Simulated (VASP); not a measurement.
All values below come from PBE GGA, VASP's PBE PAW potentials (set 64) (plane waves; VASP).

VASP ran on this input.

### POSCAR
```
Al, (111) planes slid
1
    2.8637820000     0.0000000000     0.0000000000
   -1.4318910000     2.4801080000     0.0000000000
   -0.3579730000    -0.2066760000    21.0444170000
Al
9
Direct
  0.0000170000   0.0000080000   0.0001000000
  0.6852020000   0.3426010000   0.1112110000
  0.3703870000   0.6851940000   0.2223220000
  0.0555720000   0.0277860000   0.3334330000
  0.7407570000   0.3703790000   0.4445440000
  0.4259430000   0.7129710000   0.5556560000
  0.1111280000   0.0555640000   0.6667670000
  0.7963130000   0.3981560000   0.7778780000
  0.4814980000   0.7407490000   0.8889890000
```

File KPOINTS:
```
Regular mesh
0
Gamma
 14 14 2
0 0 0
```

INCAR:
```
! general
SYSTEM  = Al, (111) planes slid
PREC    = Normal
ENCUT   = 400   ! plane-wave cut-off (eV)
LREAL   = Auto
LASPH   = .True.   ! aspherical one-centre terms
SYMPREC = 1E-4

! electronic loop
EDIFF   = 1E-6   ! SCF stop (eV)
NELM    = 100   ! most electronic steps
NELMIN  = 4
ALGO    = Normal   ! blocked Davidson

! smearing
ISMEAR  = 1   ! Methfessel-Paxton
SIGMA   = 0.1

! functional
GGA     = PE   ! PBE

! output
LWAVE   = .False.
LCHARG  = .False.
LORBIT  = 11   ! lm-projected
LVHAR   = .True.
```

POTCAR, in this order: Al (PBE.64 set). Program: vasp_std. Read from the step before: WAVECAR.

The run wrote:

**OSZICAR**
```
       N       E                     dE             d eps       ncg     rms          rms(c)
DAV:   1    -0.336238751813E+02   -0.33624E+02   -0.37682E-02  5246   0.782E-01    0.176E-01
DAV:   2    -0.337246594323E+02   -0.10078E+00   -0.10734E+00  5192   0.410E+00    0.765E-01
DAV:   3    -0.336171646091E+02    0.10749E+00   -0.67557E-01  5530   0.326E+00    0.276E-02
DAV:   4    -0.336184070525E+02   -0.12424E-02   -0.13384E-02  4936   0.319E-01    0.119E-02
DAV:   5    -0.336184679937E+02   -0.60941E-04   -0.79773E-04  5016   0.650E-02    0.885E-03
DAV:   6    -0.336184693867E+02   -0.13930E-05   -0.12906E-04  4608   0.270E-02    0.498E-03
DAV:   7    -0.336184716947E+02   -0.23080E-05   -0.29620E-05  3472   0.875E-03    0.398E-03
DAV:   8    -0.336184721901E+02   -0.49543E-06   -0.84892E-06  2664   0.401E-03
   1 F= -.33618472E+02 E0= -.33618512E+02  d E =0.119319E-03
```

OUTCAR:
```
------------------------ aborting loop because EDIFF is reached ----------------------------------------
  FORCE on cell =-STRESS in cart. coord.  units (eV):
  Direction    XX          YY          ZZ          XY          YZ          ZX
  --------------------------------------------------------------------------------------
  Total       -0.1647612     -0.4918744     -0.7169001      0.2832883      0.3507456      0.6075091
  in kB       -1.7661118     -5.2725089     -7.6846086      3.0366288      3.7597184      6.5120228
  external PRESSURE =      -4.9077431 kB  Pullay stress =       0.0000000 kB
  volume of cell :      149.47
      direct lattice vectors                 reciprocal lattice vectors
     2.863782000  0.000000000  0.000000000     0.349188590  0.201604124  0.007919764
    -1.431891000  2.480108000  0.000000000     0.000000000  0.403208247  0.003959885
    -0.357973000 -0.206676000 21.044417000     0.000000000  0.000000000  0.047518541
 POSITION                                       TOTAL-FORCE (eV/Angst)
 -----------------------------------------------------------------------------------
      0.00000     -0.00000      0.00210         0.243274      0.140455      0.220990
      1.43189      0.82670      2.34037         0.009259      0.005345     -0.003955
     -0.00000      1.65341      4.67864        -0.008623     -0.004978      0.004028
     -0.00000     -0.00000      7.01690         0.003197      0.001846     -0.001626
      1.43189      0.82670      9.35517        -0.000000      0.000000      0.000000
      0.00000      1.65340     11.69346        -0.003197     -0.001846      0.001626
      0.00000     -0.00000     14.03172         0.008623      0.004978     -0.004028
      1.43189      0.82670     16.36999        -0.009259     -0.005345      0.003955
     -0.00000      1.65340     18.70826        -0.243274     -0.140455     -0.220990
 -----------------------------------------------------------------------------------
    total drift:                               -0.000096     -0.000041     -0.000094
  FREE ENERGIE OF THE ION-ELECTRON SYSTEM (eV)
  ---------------------------------------------------
  free  energy   TOTEN  =       -33.6184721901 eV

  energy  without entropy=      -33.6185915089  energy(sigma->0) =      -33.61851196

 total charge

# of ion       s       p       d       tot
------------------------------------------
    1        0.432   0.339   0.000   0.771
    2        0.428   0.337   0.000   0.765
    3        0.428   0.337   0.000   0.765
    4        0.428   0.337   0.000   0.765
    5        0.428   0.337   0.000   0.765
    6        0.428   0.337   0.000   0.765
    7        0.428   0.337   0.000   0.765
    8        0.428   0.337   0.000   0.765
    9        0.432   0.339   0.000   0.771
--------------------------------------------------
tot          3.859   3.039   0.000   6.898
```
(Selected blocks of OUTCAR.)

OUTCAR:
```
 val. band max:        7.9232224802   @ k =   0.5000  -0.0000  -0.0000

 cond. band min:       7.9310566137   @ k =   0.2143   0.2857   0.5000


 Fermi energy:         7.9284417725

 k-point     1 :       0.0000    0.0000    0.0000
  band No.  band energies     occupation
      1      -3.1578      2.00000
      2      -2.8266      2.00000
      3      -2.8211      2.00000
      4      -1.8276      2.00000
      5      -1.8260      2.00000
      6      -0.1806      2.00000
      7      -0.1800      2.00000
      8       2.0925      2.00000
      9       2.0940      2.00000
     10       4.9758      2.00000
     11       4.9804      2.00000
     12       8.4184     -0.00000
     13       8.4271     -0.00000
     14      12.3795      0.00000
     15      12.3977      0.00000
     16      16.7197      0.00000
     17      16.7796      0.00000
     18      18.6368      0.00000

 k-point     2 :       0.0714   -0.0000   -0.0000
  band No.  band energies     occupation
      1      -3.0350      2.00000
      2      -2.7097      2.00000
      3      -2.6929      2.00000
      4      -1.7208      2.00000
      5      -1.6894      2.00000
      6      -0.0833      2.00000
      7      -0.0368      2.00000
      8       2.1810      2.00000
      9       2.2415      2.00000
     10       5.0565      2.00000
     11       5.1304      2.00000
     12       8.4890     -0.00000
     13       8.5751     -0.00000
     14      12.4324      0.00000
     15      12.5308      0.00000
     16      16.3771      0.00000
     17      16.5706      0.00000
     18      16.6795      0.00000

 k-point     3 :       0.1429    0.0000   -0.0000
  band No.  band energies     occupation
      1      -2.6673      2.00000
      2      -2.3504      2.00000
      3      -2.3184      2.00000
      4      -1.3721      2.00000
      5      -1.3094      2.00000
      6       0.2536      2.00000
      7       0.3463      2.00000
      8       2.5039      2.00000
      9       2.6251      2.00000
...
```

The cell is a supercell, built from Al (fcc). VASP warned that the highest band is occupied, so more bands are needed.
